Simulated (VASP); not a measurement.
All values below come from r2SCAN meta-GGA with spin-orbit coupling, VASP's PBE PAW potentials (set 64) (plane waves; VASP).

VASP ran on this input.

**KPOINTS_OPT**
```
k-points along high-symmetry lines
5
Line-mode
Reciprocal
  0.000000   0.000000   0.000000 ! GAMMA
  0.500000   0.000000   0.000000 ! M

  0.500000   0.000000   0.000000 ! M
  0.333333   0.333333   0.000000 ! K

  0.333333   0.333333   0.000000 ! K
  0.000000   0.000000   0.000000 ! GAMMA

  0.000000   0.000000   0.000000 ! GAMMA
  0.000000   0.000000   0.500000 ! A

  0.000000   0.000000   0.500000 ! A
  0.500000   0.000000   0.500000 ! L

  0.500000   0.000000   0.500000 ! L
  0.333333   0.333333   0.500000 ! H

  0.333333   0.333333   0.500000 ! H
  0.000000   0.000000   0.500000 ! A

  0.500000   0.000000   0.500000 ! L
  0.500000   0.000000   0.000000 ! M

  0.333333   0.333333   0.500000 ! H
  0.333333   0.333333   0.000000 ! K
```

### INCAR
```
ALGO = Normal
EDIFF = 1E-6
ENCUT = 400
GGA_COMPAT = .FALSE.
ISMEAR = 0
LASPH = .TRUE.
LCHARG = .FALSE.
LMAXMIX = 4
LMIXTAU = .TRUE.
LREAL = .FALSE.
LSORBIT = .TRUE.
LWAVE = .FALSE.
MAGMOM = 0 0 0 0 0 0 0 0 0 0 0 0
METAGGA = R2SCAN
NELM = 100
PREC = Accurate
SIGMA = 0.05
SYSTEM = SiGe
```

**KPOINTS**
```
kpoints
0
Gamma
 6 6 3
0 0 0
```

**POSCAR**
```
SiGe
1
    3.9031309623    -0.0000000000     0.0000000000
   -1.9515654812     3.3802106797     0.0000000000
    0.0000000000     0.0000000000     6.4443720743
Si Ge
2 2
Direct
  0.6666670000   0.3333330000   0.8746049033
  0.3333330000   0.6666670000   0.3746049033
  0.6666670000   0.3333330000   0.5003950967
  0.3333330000   0.6666670000   0.0003950967
```

POTCAR, in this order: Si Ge_d (PBE.64 set). Program: vasp_ncl.

The resulting files:

**OSZICAR**
```
       N       E                     dE             d eps       ncg     rms          rms(c)
DAV:   1     0.315071949995E+03    0.31507E+03   -0.15284E+04  2192   0.320E+03
DAV:   2     0.145334632624E+02   -0.30054E+03   -0.29206E+03  1848   0.831E+02
DAV:   3    -0.452446125308E+02   -0.59778E+02   -0.58681E+02  2108   0.205E+02
DAV:   4    -0.489194387699E+02   -0.36748E+01   -0.36567E+01  2276   0.600E+01
DAV:   5    -0.490054757744E+02   -0.86037E-01   -0.85912E-01  2264   0.973E+00    0.673E+00
DAV:   6    -0.461383368387E+02    0.28671E+01   -0.41497E-01  2060   0.940E+00    0.423E+00
DAV:   7    -0.434365607089E+02    0.27018E+01   -0.68065E-01  2036   0.773E+00    0.890E-01
DAV:   8    -0.448007828300E+02   -0.13642E+01   -0.56827E-01  2004   0.577E+00    0.242E-01
DAV:   9    -0.451012117869E+02   -0.30043E+00   -0.97491E-02  2172   0.212E+00    0.285E-01
DAV:  10    -0.451434547305E+02   -0.42243E-01   -0.33655E-02  1960   0.135E+00    0.265E-01
DAV:  11    -0.451304922686E+02    0.12962E-01   -0.71992E-03  2008   0.794E-01    0.138E-01
DAV:  12    -0.451479168463E+02   -0.17425E-01   -0.81917E-03  1928   0.624E-01    0.485E-02
DAV:  13    -0.451471515708E+02    0.76528E-03   -0.30620E-04  2060   0.141E-01    0.325E-02
DAV:  14    -0.451458261588E+02    0.13254E-02   -0.16284E-04  2084   0.103E-01    0.530E-02
DAV:  15    -0.451483175573E+02   -0.24914E-02   -0.16899E-03  1900   0.309E-01    0.891E-03
DAV:  16    -0.451483142558E+02    0.33015E-05   -0.34763E-05  2284   0.433E-02    0.667E-03
DAV:  17    -0.451483173647E+02   -0.31089E-05   -0.14178E-06  1688   0.107E-02    0.573E-03
DAV:  18    -0.451483230209E+02   -0.56562E-05   -0.33554E-06  1632   0.137E-02    0.342E-03
DAV:  19    -0.451483260043E+02   -0.29834E-05   -0.15364E-06  1616   0.101E-02    0.144E-03
DAV:  20    -0.451483260477E+02   -0.43362E-07   -0.75626E-08  1080   0.258E-03
   1 F= -.45148326E+02 E0= -.45148326E+02  d E =-.998598E-14  mag=     0.0000     0.0000     0.0000
       N       E                     dE             ncg
       N       E                     dE             ncg
       N       E                     dE             ncg
```

File OUTCAR:
```
------------------------ aborting loop because EDIFF is reached ----------------------------------------
  FORCE on cell =-STRESS in cart. coord.  units (eV):
  Direction    XX          YY          ZZ          XY          YZ          ZX
  --------------------------------------------------------------------------------------
  Total       -0.0090437     -0.0090437      0.0129677      0.0000000      0.0000000      0.0000000
  in kB       -0.1704195     -0.1704195      0.2443637      0.0000000      0.0000000      0.0000000
  external PRESSURE =      -0.0321585 kB  Pullay stress =       0.0000000 kB
  volume of cell :       85.02
      direct lattice vectors                 reciprocal lattice vectors
     3.903130962  0.000000000  0.000000000     0.256204573  0.147919774  0.000000000
    -1.951565481  3.380210680  0.000000000     0.000000000  0.295839548  0.000000000
     0.000000000  0.000000000  6.444372074     0.000000000  0.000000000  0.155174156
 POSITION                                       TOTAL-FORCE (eV/Angst)
 -----------------------------------------------------------------------------------
      1.95157      1.12674      5.63628         0.000000     -0.000000     -0.011622
     -0.00000      2.25347      2.41409        -0.000000     -0.000000     -0.011622
      1.95157      1.12674      3.22473         0.000000      0.000000      0.011622
     -0.00000      2.25347      0.00255        -0.000000      0.000000      0.011622
 -----------------------------------------------------------------------------------
    total drift:                                0.000094     -0.000054      0.009992
  FREE ENERGIE OF THE ION-ELECTRON SYSTEM (eV)
  ---------------------------------------------------
  free  energy   TOTEN  =       -45.1483260477 eV

  energy  without entropy=      -45.1483260477  energy(sigma->0) =      -45.14832605

 Ion:    1  E_soc:     -0.0003407

 Ion:    2  E_soc:     -0.0003407

 Ion:    3  E_soc:     -0.0170682

 Ion:    4  E_soc:     -0.0170682
```
(Selected blocks of OUTCAR.)

The structure comes from a computed database's SiGe entry (P6_3mc); how it stands against other phases isn't given here. It was relaxed first.
